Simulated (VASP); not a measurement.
Output of a VASP run:

**OUTCAR**
```
 ion  position               nearest neighbor table
   1  0.000  0.000  0.000-   2 2.22   2 2.22   2 2.22   2 2.22   2 2.29   2 2.29
   2  0.500  0.500  0.500-   1 2.22   1 2.22   1 2.22   1 2.22   1 2.29   1 2.29
  LATTYP: Found a body centered tetragonal cell.
 ALAT       =     3.1419749375
 C/A-ratio  =     1.4566399692
 Subroutine PRICEL returns:
 Original cell was already a primitive cell.
 Subroutine GETGRP returns: Found 16 space group operations
The static configuration has the point symmetry D_4h.
The dynamic configuration has the point symmetry D_4h.
 Subroutine INISYM returns: Found 16 space group operations
 Subroutine IBZKPT returns following result:
 Found    244 irreducible k-points:

 Following reciprocal coordinates:
            Coordinates               Weight
  0.000000  0.000000  0.000000      1.000000
  0.071429 -0.000000 -0.000000      8.000000
  0.142857 -0.000000 -0.000000      8.000000
  0.214286 -0.000000 -0.000000      8.000000
  0.285714 -0.000000 -0.000000      8.000000
  0.357143 -0.000000 -0.000000      8.000000
  0.428571 -0.000000 -0.000000      8.000000
  0.500000 -0.000000 -0.000000      4.000000
  0.071429  0.071429  0.000000      4.000000
  0.142857  0.071429 -0.000000     16.000000
  0.214286  0.071429 -0.000000     16.000000
  0.285714  0.071429 -0.000000     16.000000
  0.357143  0.071429 -0.000000     16.000000
  0.428571  0.071429 -0.000000     16.000000
  0.500000  0.071429 -0.000000     16.000000
 -0.428571  0.071429  0.000000     16.000000
 -0.357143  0.071429  0.000000     16.000000
 -0.285714  0.071429  0.000000     16.000000
 -0.214286  0.071429  0.000000     16.000000
 -0.142857  0.071429  0.000000     16.000000
 -0.071429  0.071429  0.000000      8.000000
  0.142857  0.142857  0.000000      4.000000
  0.214286  0.142857  0.000000     16.000000
  0.285714  0.142857 -0.000000     16.000000
  0.357143  0.142857 -0.000000     16.000000
  0.428571  0.142857 -0.000000     16.000000
  0.500000  0.142857 -0.000000     16.000000
 -0.428571  0.142857 -0.000000     16.000000
 -0.357143  0.142857  0.000000     16.000000
 -0.285714  0.142857  0.000000     16.000000
 -0.214286  0.142857  0.000000     16.000000
 -0.142857  0.142857  0.000000      8.000000
  0.214286  0.214286  0.000000      4.000000
  0.285714  0.214286 -0.000000     16.000000
  0.357143  0.214286 -0.000000     16.000000
  0.428571  0.214286 -0.000000     16.000000
  0.500000  0.214286 -0.000000     16.000000
 -0.428571  0.214286  0.000000     16.000000
 -0.357143  0.214286  0.000000     16.000000
 -0.285714  0.214286  0.000000     16.000000
   k-points           NKPTS =    244   k-points in BZ     NKDIM =    244   number of bands    NBANDS=     11
   number of dos      NEDOS =    301   number of ions     NIONS =      2
   total plane-waves  NPLWV =  21952
   dimension x,y,z NGX =    28 NGY =   28 NGZ =   28
   dimension x,y,z NGXF=    56 NGYF=   56 NGZF=   56
   ions per type =               1   1
   PREC   = accura    normal or accurate (medium, high low for compatibility)
   ISTART =      0    job   : 0-new  1-cont  2-samecut
   ICHARG =      2    charge: 1-file 2-atom 10-const
   ISPIN  =      1    spin polarized calculation?
   LNONCOLLINEAR =      F non collinear calculations
   LSORBIT =      F    spin-orbit coupling
   INIWAV =      1    electr: 0-lowe 1-rand  2-diag
   ENCUT  =  600.0 eV  44.10 Ry    6.64 a.u.   6.28  6.37  6.37*2*pi/ulx,y,z
   NELM   =    100;   NELMIN=  2; NELMDL= -5     # of ELM steps
   EDIFF  = 0.1E-06   stopping-criterion for ELM
   LREAL  =      F    real-space projection
   NLSPLINE    = F    spline interpolate recip. space projectors
   LMAXMIX     =    6 max onsite mixed and CHGCAR
   VOSKOWN=      0    Vosko Wilk Nusair interpolation
   EDIFFG = -.1E-01   stopping-criterion for IOM
   NSW    =     30    number of steps for IOM
   NBLOCK =      1;   KBLOCK =     30    inner block; outer block
...
```

**OSZICAR**
```
       N       E                     dE             d eps       ncg     rms          rms(c)
DAV:   1     0.831950364618E+02    0.83195E+02   -0.89852E+03  5368   0.148E+03
DAV:   2    -0.232016908028E+02   -0.10640E+03   -0.10234E+03  6100   0.336E+02
DAV:   3    -0.266881209401E+02   -0.34864E+01   -0.34099E+01  6877   0.535E+01
DAV:   4    -0.267409533786E+02   -0.52832E-01   -0.51541E-01  6288   0.602E+00
DAV:   5    -0.267423463454E+02   -0.13930E-02   -0.13948E-02  6903   0.635E-01    0.243E+01
DAV:   6    -0.235843275877E+02    0.31580E+01   -0.14984E+01  5888   0.307E+01    0.941E+00
DAV:   7    -0.235110452525E+02    0.73282E-01   -0.33561E-01  6052   0.515E+00    0.568E+00
DAV:   8    -0.234801678526E+02    0.30877E-01   -0.76830E-02  5846   0.261E+00    0.367E-01
DAV:   9    -0.234791124305E+02    0.10554E-02   -0.87239E-03  6149   0.632E-01    0.200E-01
DAV:  10    -0.234788768919E+02    0.23554E-03   -0.14108E-03  6070   0.351E-01    0.297E-02
DAV:  11    -0.234788628542E+02    0.14038E-04   -0.66859E-05  6246   0.868E-02    0.172E-02
DAV:  12    -0.234788623500E+02    0.50422E-06   -0.25964E-06  6346   0.183E-02    0.545E-03
DAV:  13    -0.234788622047E+02    0.14528E-06   -0.11608E-07  3719   0.414E-03    0.888E-04
DAV:  14    -0.234788622036E+02    0.11344E-08   -0.12759E-08  2957   0.118E-03
   1 F= -.23478862E+02 E0= -.23478796E+02  d E =-.234789E+02
```

**OUTCAR**
```
------------------------ aborting loop because EDIFF is reached ----------------------------------------
  FORCE on cell =-STRESS in cart. coord.  units (eV):
  Direction    XX          YY          ZZ          XY          YZ          ZX
  --------------------------------------------------------------------------------------
  Total       -2.6792938     -0.5744983     -0.5744983      0.0000000      0.0000000      0.0000000
  in kB     -190.0205406    -40.7444945    -40.7444945      0.0000000      0.0000000      0.0000000
  external PRESSURE =     -90.5031765 kB  Pullay stress =       0.0000000 kB
  volume of cell :       22.59
      direct lattice vectors                 reciprocal lattice vectors
     0.000000000  2.221711785  2.221711785    -0.218496790  0.225051694  0.225051694
     2.288363138  0.000000000  2.221711785     0.218496790 -0.225051694  0.225051694
     2.288363138  2.221711785  0.000000000     0.218496790  0.225051694 -0.225051694
  FREE ENERGIE OF THE ION-ELECTRON SYSTEM (eV)
  ---------------------------------------------------
  free  energy   TOTEN  =       -23.4788622036 eV

  energy  without entropy=      -23.4786644890  energy(sigma->0) =      -23.47879630

 reached required accuracy - stopping structural energy minimisation
```
(Selected blocks of OUTCAR.)

File POSCAR:
```
TaC
1
    0.0000000000     2.2217117846     2.2217117846
    2.2883631381     0.0000000000     2.2217117846
    2.2883631381     2.2217117846     0.0000000000
Ta C
1 1
Direct
  0.0000000000   0.0000000000   0.0000000000
  0.5000000000   0.5000000000   0.5000000000
```

Q: Write an INCAR and KPOINTS that could have produced this output.

A: One answer among several that fit: the input of the run itself, PBEsol GGA, plane waves, VASP's PBE PAW potentials (set 64).

### KPOINTS
```
kpoints
0
gamma
  14 14 14
0 0 0
```

### INCAR
```
! general
SYSTEM  = TaC
PREC    = Accurate
ENCUT   = 600
LREAL   = .False.   ! projection in real space or not
LASPH   = .True.   ! aspherical one-centre terms

! electronic loop
EDIFF   = 1E-7
NELM    = 100
ALGO    = Normal   ! blocked Davidson
LMAXMIX = 6   ! l cut-off of mixed one-centre charges

! smearing
ISMEAR  = 1   ! Methfessel-Paxton
SIGMA   = 0.1   ! width (eV)

! functional
GGA     = PS   ! PBEsol

! ions
IBRION  = 2
NSW     = 30
ISIF    = 2   ! forces and stress, cell fixed
EDIFFG  = -0.01

! output
LWAVE   = .False.
LCHARG  = .False.
```

POTCAR, in this order: Ta_pv C (PBE.64 set). Program: vasp_std.

The compound is TaC in the rock salt structure. This cell was strained or had an atom moved on purpose. The electron count is odd and the run is not spin-polarised, which forces a metal.
